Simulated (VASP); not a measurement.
OSZICAR of a VASP run on V3Si (A15):

OSZICAR:
```
       N       E                     dE             d eps       ncg     rms          rms(c)
DAV:   1     0.134866250378E+04    0.13487E+04   -0.48661E+04  2056   0.191E+03
DAV:   2     0.764042791546E+01   -0.13410E+04   -0.13197E+04  2040   0.655E+02
DAV:   3    -0.780425947550E+02   -0.85683E+02   -0.83376E+02  2588   0.177E+02
DAV:   4    -0.805832369102E+02   -0.25406E+01   -0.25183E+01  2512   0.294E+01
DAV:   5    -0.806253943456E+02   -0.42157E-01   -0.42026E-01  2448   0.380E+00    0.711E+01
DAV:   6    -0.718835638611E+02    0.87418E+01   -0.59168E+01  2286   0.490E+01    0.137E+01
DAV:   7    -0.716661307726E+02    0.21743E+00   -0.17578E+00  2402   0.887E+00    0.976E+00
DAV:   8    -0.715884468710E+02    0.77684E-01   -0.23734E-01  2345   0.182E+00    0.675E-01
DAV:   9    -0.715855175186E+02    0.29294E-02   -0.14083E-02  2589   0.536E-01    0.493E-01
DAV:  10    -0.715851520076E+02    0.36551E-03   -0.19616E-03  2436   0.334E-01    0.133E-01
DAV:  11    -0.715851343820E+02    0.17626E-04   -0.15338E-04  2506   0.727E-02    0.377E-02
DAV:  12    -0.715851274980E+02    0.68840E-05   -0.16134E-05  1948   0.198E-02    0.121E-02
DAV:  13    -0.715851274327E+02    0.65287E-07   -0.19288E-06  1536   0.114E-02
   1 F= -.47437740E+02 E0= -.47436001E+02  d E =-.474377E+02
```

Which electronic solver shows in the log?

It is blocked Davidson (ALGO = Normal, or the opening steps of other solvers). The INCAR had ALGO = Normal.

How was spin treated?

Without spin polarisation: there is no mag entry.

Can the final energy be trusted as converged?

Self-consistency was reached. It stopped with EDIFF = 1E-6, NELM = 100, NSW = 40 and EDIFFG = -0.02 after 1 ionic step (PBEsol GGA, plane waves, VASP's PBE PAW potentials (set 64)).

The compound is V3Si in the A15 structure. This run relaxes the cell under an external pressure of 45 GPa (PSTRESS = 450), from a cell already compressed. F and E0 in the last line therefore include the pressure–volume term, while the energies in the DAV lines don't. The run is not spin-polarised, so no magnetic state was tried.
